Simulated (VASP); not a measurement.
A convergence study with VASP on Hf (hcp): one setting is varied, all else stays as given below, so the limit is that of these other settings. The cell's lengths are 1 % over those of the tabulated start and one atom is moved, so it is off equilibrium.

```yaml
crystal:
  lattice:
    - [1.61095, -2.79025, 0.00000]
    - [1.61095, 2.79025, 0.00000]
    - [0.00000, 0.00000, 5.10050]
  atoms:
    - { symbol: Hf, position: [0.33333, 0.66667, 0.25000] }
    - { symbol: Hf, position: [0.68548, 0.35214, 0.75000] }
```

These are PBEsol GGA, VASP's PBE PAW potentials (set 64) (plane waves; VASP) values and carry that method's errors. The tightest run used: 1000 eV cut-off, 15×15×8 Γ-centred mesh, first-order Methfessel-Paxton smearing of 0.10 eV, potentials Hf_pv.

Problem. The settings run are ENCUT = 150; ENCUT = 250; ENCUT = 350; ENCUT = 450; ENCUT = 550; ENCUT = 600; ENCUT = 650; ENCUT = 700; ENCUT = 750; ENCUT = 800; ENCUT = 850; ENCUT = 1000. From which on does the stress (every component) stay within 0.5 GPa of the tightest run?

Solution. From ENCUT = 350 on: it is off by 0.13 there and by no more than 0.5 in any finer run, while ENCUT = 250 is off by 0.60.
| setting | E (eV/atom) | pressure (GPa) | largest force (eV/Å) | plane waves | difference judged (GPa) |
|---|---|---|---|---|---|
| ENCUT = 150 | -10.2566 | -40.04 | 0.132 | 214 | 33.95 |
| ENCUT = 250 | -10.4689 | -7.04 | 0.124 | 426 | 0.60 |
| ENCUT = 350 | -10.4708 | -6.58 | 0.124 | 699 | 0.13 |
| ENCUT = 450 | -10.4721 | -6.51 | 0.124 | 1026 | 0.06 |
| ENCUT = 550 | -10.4723 | -6.47 | 0.124 | 1363 | 0.02 |
| ENCUT = 600 | -10.4725 | -6.47 | 0.124 | 1554 | 0.02 |
| ENCUT = 650 | -10.4726 | -6.46 | 0.124 | 1750 | 0.01 |
| ENCUT = 700 | -10.4727 | -6.46 | 0.124 | 1944 | 0.01 |
| ENCUT = 750 | -10.4727 | -6.45 | 0.124 | 2163 | 0.00 |
| ENCUT = 800 | -10.4727 | -6.45 | 0.124 | 2394 | 0.00 |
| ENCUT = 850 | -10.4727 | -6.45 | 0.124 | 2616 | 0.00 |
| ENCUT = 1000 | -10.4726 | -6.45 | 0.124 | 3333 | 0.00 |

The compound is Hf in the hcp structure. The cell was not relaxed at this level, atoms are displaced from their ideal sites.
